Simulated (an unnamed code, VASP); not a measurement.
# Cross-check of SiGe between VASP and the unnamed code, part 2 of 2

Aim: how closely do two programs agree when they are given the same cell, functional and k mesh? The cell is generated by rule, not measured, and may not be a known phase. The cell is taken from a series of runs on this material, whose earlier steps may have relaxed or scaled it; both programs get it as it stands.

VASP 6.6.1 and the unnamed code.

So far. Step 2 (VASP: single point, LDA): The run ends at a pressure of 1.05 GPa, with forces up to 0.33 eV/Å. Step 3 (unnamed code: single point, LDA): The run ends at a pressure of 1.07 GPa, with forces up to 0.33 eV/Å.

The structure was built from a prototype and need not be the compound's stable phase.

## 5. The unnamed code: single point, LDA

Level of this step: the unnamed code beside VASP: Kohn-Sham DFT, plane waves, LDA (unnamed code).

With cell and atoms fixed, the geometry can't cause a difference; cores, projectors, grids and the points listed under the comparison can.

The cell is taken from a series of runs on this material, whose earlier steps may have relaxed or scaled it; both programs get it as it stands.

The input, input.yaml:

```yaml
crystal:
  lattice:
    - [-3.1839675854, 0.0, 3.1839675854]
    - [-3.1839675854, 3.1839675854, 0.0]
    - [-6.3679351708, -3.1839675854, -3.1839675854]
  atoms:
    - { symbol: Ge, position: [0.2631525548, 0.2631525548, 0.2105423355] }
    - { symbol: Ge, position: [-0.0131525548, -0.0131525548, 0.0394576645] }
    - { symbol: Ge, position: [0.7368474452, 0.7368474452, 0.7894576645] }
    - { symbol: Ge, position: [0.5131525548, 0.5131525548, 0.4605423355] }
    - { symbol: Si, position: [0.8478004328, 0.8478004328, 0.4565987017] }
    - { symbol: Si, position: [0.625, 0.625, 0.125] }
    - { symbol: Si, position: [0.4021995672, 0.4021995672, 0.7934012983] }
    - { symbol: Si, position: [0.125, 0.125, 0.625] }
kpoints:
  mp_grid: { grid: [9, 9, 8] }
hamiltonian:
  xc: lda
scf:
  occupations: { method: methfessel_paxton, width: 0.15 }
output:
  forces: true
  stress: true
  eigenvalues: true
```

Started as:

```
$ dft run input.yaml --threads 4 --pin off --max-ram 7168MiB --backend cpu --events-out ev --progress --plain --runs-dir out
```

Numbers of over 12 decimals in the logs are rounded to 6 here.

What it wrote:

```text
[...]
Crystal: 8 atoms, lattice volume = 129.112 Å³
Basis set: ecut = 420 eV, 2503 PW (Γ)
Bands: 44, of which v1, the nominal top of the filled ones, is band 36 counted from 1 (35 counted from 0)
Symmetry: 4 space group operations
k-points: 185 of 648
[...]
k-point 0: bands = [... 32 lower, 8.6188, 8.6192, 8.6672, 8.6682, 8.8484, 10.4552, 10.6458, 10.6519, ... 4 higher]
  k-point 1: bands = [... 32 lower, 8.3619, 8.3626, 9.0111, 9.0118, 9.3724, 10.1212, 10.4894, 10.4896, ... 4 higher]
  k-point 2: bands = [... 32 lower, 8.3146, 8.3152, 8.9418, 9.3877, 9.3884, 10.1263, 10.1264, 11.1036, ... 4 higher]
  k-point 184: bands = [... 32 lower, 9.1641, 9.7025, 11.3987, 11.7897, 11.8445, 12.5815, 12.7477, 12.8562, ... 4 higher]
[key lines of the parts left out:]
SCF converged after 7 iterations
Free energy (F): -19294.141179 eV
Fermi energy:    11.016861 eV
P = ⅓ Tr σ = 2.1529 GPa (21.529 kbar)
```

Wall time 16 s (4 threads of Arm Neoverse V2, shared host).

The run ends at a pressure of 2.15 GPa, with forces up to 0.55 eV/Å.

## 6. VASP: single point, LDA

The same cell, functional (in two slightly different forms), mesh and smearing now go to VASP, with its own data sets and cutoff.

The input, INCAR:

```
SYSTEM = SiGe
PREC = Accurate
ENCUT = 500
EDIFF = 1E-06
NELM = 120
ISMEAR = 1
SIGMA = 0.15
LREAL = .FALSE.
ALGO = Normal
GGA = PW92
NBANDS = 44
LORBIT = 11
LWAVE = .FALSE.
LCHARG = .FALSE.
ISIF = 2
LASPH = .TRUE.
GGA_COMPAT = .FALSE.
KPAR = 2
```

The input, POSCAR:

```
SiGe
1.0
   -3.1839675854      0.0000000000      3.1839675854
   -3.1839675854      3.1839675854      0.0000000000
   -6.3679351708     -3.1839675854     -3.1839675854
Ge Si
4 4
Direct
    0.2631525548      0.2631525548      0.2105423354
    0.9868474452      0.9868474452      0.0394576644
    0.7368474452      0.7368474452      0.7894576644
    0.5131525548      0.5131525548      0.4605423354
    0.8478004328      0.8478004328      0.4565987016
    0.6250000000      0.6250000000      0.1249999999
    0.4021995672      0.4021995672      0.7934012982
    0.1250000000      0.1250000000      0.6249999999
```

The input, KPOINTS:

```
Automatic mesh
0
Gamma
9 9 8
0 0 0
```

The projector-augmented-wave data sets are Ge_d and Si (LDA family, release 64).

Started as:

```
$ mpirun -np 2 vasp_std
```

What it wrote:

```text
[banner, memory and clock lines left out]
running    2 mpi-ranks, on    1 nodes
[...]
[... a notice as in an earlier step ...]

 LDA part: xc-table for (Slater(with rela. corr.)+PW92), standard interpolation
 [... a notice as in an earlier step ...]

 POSCAR, INCAR and KPOINTS ok, starting setup
[...]
entering main loop
       N       E                     dE             d eps       ncg     rms          rms(c)
DAV:   1     0.694444623369E+03    0.69444E+03   -0.31460E+04 19464   0.373E+03
DAV:   2     0.879661238696E+02   -0.60648E+03   -0.59006E+03 16280   0.894E+02
DAV:   3    -0.329399128993E+02   -0.12091E+03   -0.11773E+03 17820   0.215E+02
DAV:   4    -0.413578687479E+02   -0.84180E+01   -0.81865E+01 20004   0.613E+01
[...]
DAV:  11    -0.412432200921E+02    0.63151E-05   -0.12159E-04 23704   0.910E-02    0.187E-02
DAV:  12    -0.412432180711E+02    0.20210E-05   -0.19915E-05 21304   0.624E-02    0.847E-03
DAV:  13    -0.412432179083E+02    0.16274E-06   -0.34640E-06 14416   0.128E-02
   1 F= -.41243218E+02 E0= -.41244290E+02  d E =0.321758E-02
```

OUTCAR, selected parts (step 6):

```text
  Total        1.7164709      1.7164709      1.7164709      0.5555956      0.5555956      0.5555956
  in kB       21.3000742     21.3000742     21.3000742      6.8945109      6.8945109      6.8945109
  external PRESSURE =      21.3000742 kB  Pullay stress =       0.0000000 kB

 POSITION                                       TOTAL-FORCE (eV/Angst)
 -----------------------------------------------------------------------------------
     -3.01646      0.16751      0.16751         0.108375      0.108375      0.108375
     -6.53544      3.01646      3.01646        -0.108375     -0.108375     -0.108375
     -9.71941     -0.16751     -0.16751        -0.039200     -0.039200     -0.039200
     -6.20043      0.16751      0.16751         0.039200      0.039200      0.039200
     -8.30633      1.24557      1.24557         0.316192      0.316192      0.316192
     -4.77595      1.59198      1.59198        -0.000000     -0.000000     -0.000000
     -7.61351     -1.24557     -1.24557        -0.316192     -0.316192     -0.316192
     -4.77595     -1.59198     -1.59198        -0.000000     -0.000000     -0.000000
 -----------------------------------------------------------------------------------
    total drift:                               -0.000001      0.000000      0.000000

  FREE ENERGIE OF THE ION-ELECTRON SYSTEM (eV)
  ---------------------------------------------------
  free  energy   TOTEN  =       -41.2432179083 eV

  energy  without entropy=      -41.2464354875  energy(sigma->0) =      -41.24429043

[... 2 parts as in an earlier step ...]

[... 1 further part left out ...]
[key lines of the parts left out:]
E-fermi :   8.3647
```

The run ends at a pressure of 2.13 GPa, with forces up to 0.55 eV/Å.

## 7. Side by side

Compared:

| quantity | unnamed code | VASP | difference |
| --- | --- | --- | --- |
| pressure (GPa) | 2.15 | 2.13 | +0.02 |

Forces (eV/Å; atoms numbered as in POSCAR):

| atom | unnamed code x, y, z | VASP x, y, z |
| --- | --- | --- |
| Ge1 | 0.108, 0.107, 0.107 | 0.108, 0.108, 0.108 |
| Ge2 | -0.108, -0.107, -0.107 | -0.108, -0.108, -0.108 |
| Ge3 | -0.038, -0.039, -0.039 | -0.039, -0.039, -0.039 |
| Ge4 | 0.038, 0.039, 0.039 | 0.039, 0.039, 0.039 |
| Si5 | 0.309, 0.319, 0.319 | 0.316, 0.316, 0.316 |
| Si6 | 0.000, 0.000, 0.000 | 0.000, 0.000, 0.000 |
| Si7 | -0.309, -0.319, -0.319 | -0.316, -0.316, -0.316 |
| Si8 | 0.000, 0.000, 0.000 | 0.000, 0.000, 0.000 |

The forces differ by 2.5 meV/Å r.m.s., which is 1.5 % of the r.m.s. force of 0.17 eV/Å (both taken over all components).

## 8. Outcome

```
r.m.s. force difference (single point, LDA) : 3.0 meV/Å
r.m.s. force difference (single point, LDA) : 2.5 meV/Å
```

**Reading.** The r.m.s. force difference is 3.0 meV/Å (single point, LDA), within the 12 meV/Å picked in this series as the mark of a large difference. How closely two codes agree says nothing of how well the functional describes the real material.

[Lines on the potential files, build, host, timing and source positions are cut from VASP's logs without a mark.]

[Logs are printed without paths, hosts, clocks, repeated set-up lines and the standing remarks that a program may print on its own settings, such as how far it seeks lower states.]

[Hosts, paths, dates, database ids (printed as entryN), source tags and the programs' standing remarks are cut or masked in the printed files.]
